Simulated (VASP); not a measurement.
MoS2 (relaxed from the layer:2H-MoS2 structure): the band gap from VASP (plane waves, PAW) at several levels of theory. Gaps are without spin-orbit coupling. Each level names its cell: its own relaxed one, PBE's, or the starting one. A gap is the smallest over the k-mesh and a band path; hybrids may have named points in place of the path, and GW has the mesh alone. The cell holds a wide vacuum, so values per volume refer to the whole cell.

```csv
level,band gap (eV)
r2SCAN (own cell relaxed at the starting volume),1.68
HSE06 (PBE's cell at the starting volume),2.16
```

The cell of the r2SCAN run:

```cif
data_MoS2
_chemical_formula_sum 'Mo1 S2'
_space_group_name_H-M_alt 'P 1'
_space_group_IT_number 1
_cell_length_a 3.18513
_cell_length_b 3.18513
_cell_length_c 18.72535
_cell_angle_alpha 90.000
_cell_angle_beta 90.000
_cell_angle_gamma 120.000
loop_
_space_group_symop_operation_xyz
  'x, y, z'
loop_
_atom_site_label
_atom_site_type_symbol
_atom_site_fract_x
_atom_site_fract_y
_atom_site_fract_z
_atom_site_occupancy
Mo1 Mo 0.66667 0.33333 0.50000 1
S1 S 0.33333 0.66667 0.41712 1
S2 S 0.33333 0.66667 0.58288 1
```

Only levels that ran to the end are used. Left out are those held back, those with too coarse a band path, GW runs whose mesh misses a band edge, hybrids' fits of cells that aren't cubic and levels without matching references; a question may draw on a part of the rest.

The cell is a sheet or thin cut with vacuum, built from a generated structure.
